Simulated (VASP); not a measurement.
These are PBE GGA, VASP's PBE PAW potentials (set 64) (plane waves; VASP) values and carry that method's errors.

VASP ran on this input.

File KPOINTS:
```
kpoints
0
gamma
8 8 1
0 0 0
```

File POSCAR:
```
Ni3Al(100) slab
1
    3.5669017113     0.0000000000     0.0000000000
    0.0000000000     3.5669017113     0.0000000000
    0.0000000000     0.0000000000    29.2545888257
Ni Al
12 4
Direct
  0.0000000000   0.5000000000   0.2882734134
  0.5000000000   1.0000000000   0.2882734134
  0.5000000000   0.5000000000   0.3464756101
  1.0000000000   0.5000000000   0.4079082722
  0.5000000000   1.0000000000   0.4079082722
  0.5000000000   0.5000000000   0.4691795963
  1.0000000000   0.5000000000   0.5306770993
  0.5000000000   1.0000000000   0.5306770993
  0.5000000000   0.5000000000   0.5920578138
  0.0000000000   0.5000000000   0.6528419479
  0.5000000000   1.0000000000   0.6528419479
  0.5000000000   0.5000000000   0.7118712602
  1.0000000000   1.0000000000   0.3471590215
  1.0000000000   1.0000000000   0.4696909350
  1.0000000000   1.0000000000   0.5918399336
  0.0000000000   1.0000000000   0.7123243639
```

INCAR:
```
ALGO = Normal
DIPOL = 0.5 0.5 0.5
EDIFF = 1E-6
ENCUT = 400
GGA = PE
IDIPOL = 3
ISMEAR = 1
ISPIN = 2
LASPH = .True.
LCHARG = .False.
LDIPOL = .True.
LMAXMIX = 4
LORBIT = 11
LREAL = .False.
LVHAR = .True.
LWAVE = .False.
MAGMOM = 12*0.5 4*0.0
NELM = 100
NELMIN = 4
PREC = Normal
SIGMA = 0.1
SYSTEM = Ni3Al(100) slab
```

POTCAR, in this order: Ni Al (PBE.64 set). Program: vasp_std. Read from the step before: WAVECAR.

Problem. What does the run give for the energy per atom (σ→0), cell moment, band gap (on the k-mesh)?

Solution. 
| Quantity | Result |
|---|---|
| energy per atom (σ→0) | -5.263 eV/atom |
| cell moment | 2.65 μB |
| band gap (on the k-mesh) | none (metal, semimetal or under 0.01 eV) |

**OSZICAR**
```
...
DAV:  43    -0.842137320889E+02   -0.27842E-04   -0.38653E-07  3182   0.297E-03    0.300E-03
DAV:  44    -0.842137463612E+02   -0.14272E-04   -0.98489E-08  3032   0.165E-03    0.299E-03
DAV:  45    -0.842137681826E+02   -0.21821E-04   -0.21592E-07  3170   0.305E-03    0.151E-03
DAV:  46    -0.842137800631E+02   -0.11881E-04   -0.19556E-07  3198   0.172E-03    0.834E-04
DAV:  47    -0.842137839703E+02   -0.39072E-05   -0.40508E-08  2952   0.122E-03    0.455E-04
DAV:  48    -0.842137857768E+02   -0.18064E-05   -0.23379E-08  2938   0.723E-04    0.572E-04
DAV:  49    -0.842137862358E+02   -0.45901E-06   -0.75136E-09  2792   0.546E-04
   1 F= -.84213786E+02 E0= -.84213635E+02  d E =-.452565E-03  mag=     2.6461
```

The cell is a thin slab with vacuum, built from Ni3Al (L1_2): (100) face.
